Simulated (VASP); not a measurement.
# BaSr3 (Pm-3m) in VASP: further runs

The runs below take BaSr3 through single point, relaxation of cell and atoms, with PBEsol.

Everything below comes from runs of VASP 6.6.1. Logs are shortened: lines on timing, memory, paths and dates and some standing lists are left out, and cuts for length are marked.

### 1 The cell of the first run

The structure is cubic, space group Pm-3m (No. 221). The conventional cell has a = 5.999 Å, b = 5.999 Å, c = 5.999 Å, α = 90.00°, β = 90.00°, γ = 90.00°. Within 5.6 Å of Sr (site symmetry 4/mmm) lie 8 Sr at 4.24 Å and 4 Ba at 4.24 Å. Ba (site symmetry m-3m) has 12 Sr at 4.24 Å within 5.6 Å.

### 2 Single point, PBEsol

File INCAR:

```
PREC     = Accurate       # precision mode
ENCUT    = 520            # plane-wave cutoff, eV
EDIFF    = 1E-6           # SCF threshold, eV
ISMEAR   = -1             # smearing method
SIGMA    = 0.05           # smearing width, eV
LREAL    = False          # projectors in reciprocal space
LASPH    = True           # aspherical terms in the spheres
NELM     = 80             # most SCF steps
ALGO     = Normal         # electronic algorithm
ISIF     = 2              # what is computed and relaxed
LWAVE    = False          # write WAVECAR
LCHARG   = False          # write CHGCAR
GGA      = PS             # functional
NBANDS   = 28             # bands
```

File KPOINTS:

```
regular mesh
0
Gamma
  4 4 4
```

File POSCAR:

```
BaSr3
1.0
    5.9992462191      0.0000000000      0.0000000000
    0.0000000000      5.9992462191      0.0000000000
    0.0000000000      0.0000000000      5.9992462191
Sr Ba
3 1
Direct
    0.0000000000      0.0000000000      0.0000000000
    0.0000000000      0.5000000000      0.5000000000
    0.5000000000      0.0000000000      0.5000000000
    0.5000000000      0.5000000000      0.0000000000
```

Potentials or basis: VASP PAW PBE potentials, release 64 (Sr_sv, Ba_sv).

On the command line:

```
$ cat potpaw_PBE.64/Sr_sv/POTCAR potpaw_PBE.64/Ba_sv/POTCAR > POTCAR
$ mpirun -np 1 vasp_std > vasp.out
```

OUTCAR:

```text
PREC = Accurate
   ENCUT = 520
   EDIFF = 1E-6
   ISMEAR = -1
   LREAL = False
   LASPH = True
   NELM = 80
   ISIF = 2
   GGA = PS

 ion  position               nearest neighbor table
   1  0.000  0.000  0.000-   2 4.24   3 4.24   4 4.24   2 4.24   3 4.24   2 4.24   4 4.24   2 4.24
                             3 4.24   4 4.24   3 4.24   4 4.24
   2  0.000  0.500  0.500-   1 4.24   3 4.24   4 4.24   1 4.24   4 4.24   1 4.24   3 4.24   1 4.24
                             3 4.24   4 4.24   4 4.24   3 4.24
   3  0.500  0.000  0.500-   1 4.24   2 4.24   4 4.24   1 4.24   4 4.24   2 4.24   4 4.24   4 4.24
                             1 4.24   2 4.24   1 4.24   2 4.24
   4  0.500  0.500  0.000-   1 4.24   2 4.24   3 4.24   2 4.24   3 4.24   1 4.24   3 4.24   3 4.24
                             1 4.24   2 4.24   2 4.24   1 4.24

  LATTYP: Found a simple cubic cell.
 ALAT       =     5.9992462191

  Lattice vectors:

 A1 = (   5.9992462191,   0.0000000000,   0.0000000000)
 A2 = (   0.0000000000,   5.9992462191,   0.0000000000)
 A3 = (   0.0000000000,   0.0000000000,   5.9992462191)

Analysis of symmetry for initial positions (statically):
=====================================================================
 Subroutine PRICEL returns:
 Original cell was already a primitive cell.

 Routine SETGRP: Setting up the symmetry group for a
 simple cubic supercell.

 Subroutine GETGRP returns: Found 48 space group operations
 (whereof 16 operations were pure point group operations)
 out of a pool of 48 trial point group operations.

The static configuration has the point symmetry D_4h.
 The point group associated with its full space group is O_h .

Analysis of symmetry for dynamics (positions and initial velocities):
=====================================================================
 Subroutine PRICEL returns:
 Original cell was already a primitive cell.

 Routine SETGRP: Setting up the symmetry group for a
 simple cubic supercell.

 Subroutine GETGRP returns: Found 48 space group operations
 (whereof 16 operations were pure point group operations)
 out of a pool of 48 trial point group operations.

The dynamic configuration has the point symmetry D_4h.
 The point group associated with its full space group is O_h .

 Subroutine INISYM returns: Found 48 space group operations
 (whereof 16 operations are pure point group operations),
 and found     1 'primitive' translations

----------------------------------------------------------------------------------------

                                     Primitive cell

  volume of cell :     215.9186

  direct lattice vectors                    reciprocal lattice vectors
     5.999246219  0.000000000  0.000000000     0.166687608  0.000000000  0.000000000
     0.000000000  5.999246219  0.000000000     0.000000000  0.166687608  0.000000000
     0.000000000  0.000000000  5.999246219     0.000000000  0.000000000  0.166687608

  length of vectors
     5.999246219  5.999246219  5.999246219     0.166687608  0.166687608  0.166687608

  position of ions in fractional coordinates (direct lattice)
     0.000000000  0.000000000  0.000000000
     0.000000000  0.500000000  0.500000000
     0.500000000  0.000000000  0.500000000
     0.500000000  0.500000000  0.000000000

  ion indices of the primitive-cell ions
   primitive index   ion index
                 1           1
                 2           2
                 3           3
                 4           4

----------------------------------------------------------------------------------------

 KPOINTS: regular mesh

Automatic generation of k-mesh.
 Grid dimensions read from file:
 generate k-points for:    4    4    4

 Generating k-lattice:

  Cartesian coordinates                     Fractional coordinates (reciprocal lattice)
     0.041671902  0.000000000  0.000000000     0.250000000  0.000000000  0.000000000
     0.000000000  0.041671902  0.000000000     0.000000000  0.250000000  0.000000000
     0.000000000  0.000000000  0.041671902     0.000000000  0.000000000  0.250000000

  Length of vectors
     0.041671902  0.041671902  0.041671902

  Shift w.r.t. Gamma in fractional coordinates (k-lattice)
     0.000000000  0.000000000  0.000000000

 Subroutine IBZKPT returns following result:
 ===========================================

 Found     10 irreducible k-points:

 Following reciprocal coordinates:
            Coordinates               Weight
  0.000000  0.000000  0.000000      1.000000
  0.250000  0.000000  0.000000      6.000000
  0.500000  0.000000  0.000000      3.000000
  0.250000  0.250000  0.000000     12.000000
  0.500000  0.250000  0.000000     12.000000
  0.500000  0.500000  0.000000      3.000000
  0.250000  0.250000  0.250000      8.000000
  0.500000  0.250000  0.250000     12.000000
  0.500000  0.500000  0.250000      6.000000
  0.500000  0.500000  0.500000      1.000000
   k-points           NKPTS =     10   k-points in BZ     NKDIM =     10   number of bands    NBANDS=     28
   number of dos      NEDOS =    301   number of ions     NIONS =      4
   total plane-waves  NPLWV = 110592
   dimension x,y,z NGX =    48 NGY =   48 NGZ =   48
   dimension x,y,z NGXF=    96 NGYF=   96 NGZF=   96
   ions per type =               3   1
   NGX,Y,Z   is equivalent  to a cutoff of  13.30, 13.30, 13.30 a.u.
   NGXF,Y,Z  is equivalent  to a cutoff of  26.60, 26.60, 26.60 a.u.
 SYSTEM =  unknown system
   PREC   = accura    normal or accurate (medium, high low for compatibility)
   ISTART =      0    job   : 0-new  1-cont  2-samecut
   ICHARG =      2    charge: 1-file 2-atom 10-const
   ISPIN  =      1    spin polarized calculation?
   LNONCOLLINEAR =      F non collinear calculations
   LSORBIT =      F    spin-orbit coupling
   LASPH  =      T    aspherical Exc in radial PAW
   ENCUT  =  520.0 eV  38.22 Ry    6.18 a.u.  11.15 11.15 11.15*2*pi/ulx,y,z
   NELM   =     80;   NELMIN=  2; NELMDL= -5     # of ELM steps
   EDIFF  = 0.1E-05   stopping-criterion for ELM
   LREAL  =      F    real-space projection
   EDIFFG = 0.1E-04   stopping-criterion for IOM
   NSW    =      0    number of steps for IOM
   IBRION =     -1    ionic relax: 0-MD 1-quasi-New 2-CG
   NFREE  =      0    steps in history (QN), initial steepest desc. (CG)
   ISIF   =      2    stress and relaxation
   ISYM   =      2    0-nonsym 1-usesym 2-fastsym
   POTIM  = 0.5000    time-step for ionic-motion
   TEBEG  =    0.0;   TEEND  =   0.0 temperature during run
   PSTRESS=    0.0 pullay stress
   NELECT =      40.0000    total number of electrons
   NUPDOWN=      -1.0000    fix difference up-down
   EMIN   =  10.00;   EMAX   =-10.00  energy-range for DOS
   EFERMI =   0.00;   METHOD = LEGACY
   ISMEAR =    -1;   SIGMA  =   0.05  broadening in eV -4-tet -1-fermi 0-gaus
   EFERMI_NEDOS =   21; number of points for ismear=-14 and -15
   IALGO  =     38    algorithm
   IMIX   =      4    mixing-type and parameters
     AMIX     =   0.40;   BMIX     =  1.00
     AMIX_MAG =   1.60;   BMIX_MAG =  1.00
  volume/ion in A,a.u.               =      53.98       364.27
  Fermi-wavevector in a.u.,A,eV,Ry     =   0.933250  1.763587 11.850078  0.870956
  Thomas-Fermi vector in A             =   2.059932
   LORBIT       =      0    0 simple, 1 ext, 2 COOP (PROOUT), +10 PAW based schemes
   GGA     = PS    functional components
   LHFCALC =     F    Hartree Fock is set to
   AEXX    =    0.0000 exact exchange contribution
   IVDW    =     0    specifies the selected vdW correction
   LEPSILON=     F    determine dielectric tensor
   LRPA    =     F    only Hartree local field effects (RPA)
 non-spin polarized calculation
  energy-cutoff  :      520.00
  volume of cell :      215.92
 maximum number of plane-waves:      5846
 NGX is ok and might be reduce to    48
   NGX = 23   NGY = 23   NGZ = 23

 number of electron      40.0000001 magnetization

 Free energy of the ion-electron system (eV)
  ---------------------------------------------------
  ext. energy  EPLUGINS =         0.00000000
  ---------------------------------------------------
  free energy    TOTEN  =        -7.68333517 eV

  energy without entropy =       -7.65733417  energy(sigma->0) =       -7.67033467

 E-fermi :   1.7338     XC(G=0):  -7.6257

 val. band max:        1.5442815283   @ k =   0.2500   0.2500   0.0000
 cond. band min:       1.7866533573   @ k =   0.5000   0.5000   0.5000
 fundamental gap:      0.2423718290
 Fermi energy:         1.7337582250

 k-point     1 :       0.0000    0.0000    0.0000
  band No.  band energies     occupation
      1     -34.7507      2.00000
      2     -34.7353      2.00000
      3     -34.7353      2.00000
      4     -26.9817      2.00000
      5     -16.8258      2.00000
      6     -16.8258      2.00000
[... 20 lines left out ...]
     27       3.9528      0.00000
     28       3.9528      0.00000

 k-point     2 :       0.2500    0.0000    0.0000
  band No.  band energies     occupation
      1     -34.7488      2.00000
      2     -34.7372      2.00000
      3     -34.7353      2.00000
      4     -26.9816      2.00000
      5     -16.8138      2.00000
      6     -16.8138      2.00000
[... 20 lines left out ...]
     27       3.4757      0.00000
     28       4.1456      0.00000

 k-point     3 :       0.5000    0.0000    0.0000
  band No.  band energies     occupation
      1     -34.7456      2.00000
      2     -34.7404      2.00000
      3     -34.7352      2.00000
      4     -26.9816      2.00000
      5     -16.7974      2.00000
      6     -16.7974      2.00000
[... 20 lines left out ...]
     27       3.6429      0.00000
     28       3.8698      0.00000

 k-point     4 :       0.2500    0.2500    0.0000
  band No.  band energies     occupation
      1     -34.7470      2.00000
      2     -34.7378      2.00000
      3     -34.7364      2.00000
      4     -26.9816      2.00000
      5     -16.8188      2.00000
      6     -16.8012      2.00000
[... 144 lines left out ...]
     27       3.5121      0.00000
     28       3.6695      0.00000

 k-point     9 :       0.5000    0.5000    0.2500
  band No.  band energies     occupation
      1     -34.7404      2.00000
      2     -34.7404      2.00000
      3     -34.7404      2.00000
      4     -26.9813      2.00000
      5     -16.8464      2.00000
      6     -16.8137      2.00000
[... 20 lines left out ...]
     27       3.4778      0.00000
     28       3.4778      0.00000

 k-point    10 :       0.5000    0.5000    0.5000
  band No.  band energies     occupation
      1     -34.7404      2.00000
      2     -34.7404      2.00000
      3     -34.7404      2.00000
      4     -26.9812      2.00000
      5     -16.8696      2.00000
      6     -16.8155      2.00000
[... 20 lines left out ...]
     27       3.7950      0.00000
     28       3.8250      0.00000

------------------------ aborting loop because EDIFF is reached ----------------------------------------

  FORCE on cell =-STRESS in cart. coord.  units (eV):
  Direction    XX          YY          ZZ          XY          YZ          ZX
  --------------------------------------------------------------------------------------
  -------------------------------------------------------------------------------------
  Total        0.0839552      0.0839552      0.0839552      0.0000000      0.0000000     -0.0000000
  in kB        0.6229716      0.6229716      0.6229716      0.0000000      0.0000000     -0.0000000
  external PRESSURE =       0.6229716 kB  Pullay stress =       0.0000000 kB

 VOLUME and BASIS-vectors are now :
 -----------------------------------------------------------------------------
  energy-cutoff  :      520.00
  volume of cell :      215.92
      direct lattice vectors                 reciprocal lattice vectors
     5.999246219  0.000000000  0.000000000     0.166687608  0.000000000  0.000000000
     0.000000000  5.999246219  0.000000000     0.000000000  0.166687608  0.000000000
     0.000000000  0.000000000  5.999246219     0.000000000  0.000000000  0.166687608

 POSITION                                       TOTAL-FORCE (eV/Angst)
 -----------------------------------------------------------------------------------
      0.00000      0.00000      0.00000         0.000000      0.000000      0.000000
      0.00000      2.99962      2.99962         0.000000      0.000000      0.000000
      2.99962      0.00000      2.99962         0.000000      0.000000      0.000000
      2.99962      2.99962      0.00000         0.000000      0.000000      0.000000
 -----------------------------------------------------------------------------------
    total drift:                                0.000000     -0.000000     -0.000000

  FREE ENERGIE OF THE ION-ELECTRON SYSTEM (eV)
  ---------------------------------------------------
  free  energy   TOTEN  =        -7.6833351719 eV

  energy  without entropy=       -7.6573341695  energy(sigma->0) =       -7.67033467
```

Wall time 2.1 min (1 thread of AMD EPYC 7R13, shared host); peak memory 0.31 GiB.

What came out:

```
Free energy            : -7.6833 eV
Pressure               : 0.1 GPa
Band gap on the k mesh : zero (bands 20 and 21 overlap by 0.12 eV)
```

Levels at points of the mesh, in eV from the Fermi level:
```tsv
k point	band 16	band 17	band 18	band 19	band 20	band 21	band 22	band 23	band 24	band 25
(0.00, 0.00, 0.00)	-13.90	-3.55	-0.92	-0.92	-0.52	0.10	0.10	0.10	1.39	1.39
(0.50, 0.00, 0.00)	-13.91	-2.29	-2.19	-0.23	0.18	0.40	0.40	0.77	0.90	0.90
(0.50, 0.50, 0.00)	-13.91	-1.50	-1.14	-1.14	-0.96	0.58	0.58	0.79	0.99	1.04
(0.50, 0.50, 0.50)	-13.91	-1.33	-1.33	-1.33	-0.64	0.05	0.51	0.51	0.51	1.88
```

Caveat: the PAW data sets were made with another functional, which shifts forces and pressure a little; spin-orbit coupling is left out, which moves the levels of the heavy elements.

### 3 Relaxation of cell and atoms, PBEsol

File INCAR:

```
SYSTEM = BaSr3
  PREC = Accurate
  ENCUT = 600
  EDIFF = 1E-6
  ISMEAR = -1
  SIGMA = 0.05
  LREAL = .False.
  LASPH = .True.
  NELM = 100
  ALGO = Normal
  ISIF = 3
  LWAVE = .False.
  LCHARG = .False.
  GGA = PS
  IBRION = 2
  NSW = 80
  EDIFFG = -0.02
```

File KPOINTS:

```
regular mesh
0
Gamma
  4 4 4
  0 0 0
```

POSCAR is that of step 2.

Potentials or basis: VASP PAW PBE potentials, release 64 (Sr_sv, Ba_sv).

On the command line:

```
$ cat potpaw_PBE.64/Sr_sv/POTCAR potpaw_PBE.64/Ba_sv/POTCAR > POTCAR
$ mpirun -np 1 vasp_std > vasp.out
```

OUTCAR:

```text
SYSTEM = BaSr3
   PREC = Accurate
   ENCUT = 600
   EDIFF = 1E-6
   ISMEAR = -1
   LREAL = .False.
   LASPH = .True.
   NELM = 100
   ISIF = 3
   GGA = PS
   IBRION = 2
   NSW = 80
   EDIFFG = -0.02

 ion  position               nearest neighbor table
   1  0.000  0.000  0.000-   2 4.24   3 4.24   4 4.24   2 4.24   3 4.24   2 4.24   4 4.24   2 4.24
                             3 4.24   4 4.24   3 4.24   4 4.24
   2  0.000  0.500  0.500-   1 4.24   3 4.24   4 4.24   1 4.24   4 4.24   1 4.24   3 4.24   1 4.24
                             3 4.24   4 4.24   4 4.24   3 4.24
   3  0.500  0.000  0.500-   1 4.24   2 4.24   4 4.24   1 4.24   4 4.24   2 4.24   4 4.24   4 4.24
                             1 4.24   2 4.24   1 4.24   2 4.24
   4  0.500  0.500  0.000-   1 4.24   2 4.24   3 4.24   2 4.24   3 4.24   1 4.24   3 4.24   3 4.24
                             1 4.24   2 4.24   2 4.24   1 4.24

  LATTYP: Found a simple cubic cell.
 ALAT       =     5.9992462191

  Lattice vectors:

 A1 = (   5.9992462191,   0.0000000000,   0.0000000000)
 A2 = (   0.0000000000,   5.9992462191,   0.0000000000)
 A3 = (   0.0000000000,   0.0000000000,   5.9992462191)

Analysis of symmetry for initial positions (statically):
[... 216 lines left out ...]
 cond. band min:       1.7723384965   @ k =   0.5000   0.5000   0.5000
 fundamental gap:      0.2368343679
 Fermi energy:         1.7227414621

 k-point     1 :       0.0000    0.0000    0.0000
  band No.  band energies     occupation
      1     -34.7676      2.00000
      2     -34.7523      2.00000
      3     -34.7523      2.00000
      4     -26.9983      2.00000
      5     -16.8413      2.00000
      6     -16.8413      2.00000
[... 259 lines left out ...]
     23       2.2287      0.00008
     24       2.2287      0.00008

------------------------ aborting loop because EDIFF is reached ----------------------------------------

  FORCE on cell =-STRESS in cart. coord.  units (eV):
  Direction    XX          YY          ZZ          XY          YZ          ZX
  --------------------------------------------------------------------------------------
  -------------------------------------------------------------------------------------
  Total        0.0381273      0.0381273      0.0381273      0.0000000      0.0000000     -0.0000000
  in kB        0.2820471      0.2820471      0.2820471      0.0000000      0.0000000     -0.0000000
  external PRESSURE =       0.2820471 kB  Pullay stress =       0.0000000 kB

 VOLUME and BASIS-vectors are now :
 -----------------------------------------------------------------------------
  energy-cutoff  :      600.00
  volume of cell :      216.58
      direct lattice vectors                 reciprocal lattice vectors
     6.005397205  0.000000000  0.000000000     0.166516879  0.000000000 -0.000000000
    -0.000000000  6.005397205  0.000000000    -0.000000000  0.166516879  0.000000000
     0.000000000  0.000000000  6.005397205    -0.000000000 -0.000000000  0.166516879

 POSITION                                       TOTAL-FORCE (eV/Angst)
 -----------------------------------------------------------------------------------
      0.00000      0.00000      0.00000         0.000000      0.000000      0.000000
      0.00000      3.00270      3.00270        -0.000000      0.000000      0.000000
      3.00270      0.00000      3.00270        -0.000000      0.000000      0.000000
      3.00270      3.00270      0.00000         0.000000      0.000000      0.000000
 -----------------------------------------------------------------------------------
    total drift:                                0.000000     -0.000000     -0.000000

  FREE ENERGIE OF THE ION-ELECTRON SYSTEM (eV)
  ---------------------------------------------------
  free  energy   TOTEN  =        -7.6830868627 eV

  energy  without entropy=       -7.6570077569  energy(sigma->0) =       -7.67004731

 reached required accuracy - stopping structural energy minimisation
```

Run time: 3.1 min. Hardware: 1 thread of AMD EPYC 7R13, shared host; peak memory 0.33 GiB.

Results:

* Free energy: -7.6831 eV
* Relaxed volume: 54.15 Å³/atom
* Relaxed cell: a = 6.005 Å, b = 6.005 Å, c = 6.005 Å, α = 90.00°, β = 90.00°, γ = 90.00°
* Space group after relaxing (to 0.1 Å): Pm-3m (No. 221)
* Energy gained by relaxing: 0.0 meV/atom
* Ionic steps: 2
* Pressure after relaxing: 0.0 GPa
* Band gap on the k mesh: zero (bands 20 and 21 overlap by 0.13 eV)

Step by step:
```tsv
step	energy change (eV)	largest force (eV/Å)	pressure (GPa)	volume (Å³)
1	0.0000	0.0000	0.06	215.92
2	-0.0002	0.0000	0.03	216.58
```

Final structure:
```
Sr Ba
1.0
     6.00540    0.00000    0.00000
     0.00000    6.00540    0.00000
     0.00000    0.00000    6.00540
Sr Ba
3 1
Cartesian
  0.0000 0.0000 0.0000
  0.0000 3.0027 3.0027
  3.0027 0.0000 3.0027
  3.0027 3.0027 0.0000
```

Caveat: the PAW data sets were made with another functional, which shifts forces and pressure a little; spin-orbit coupling is left out, which moves the levels of the heavy elements.
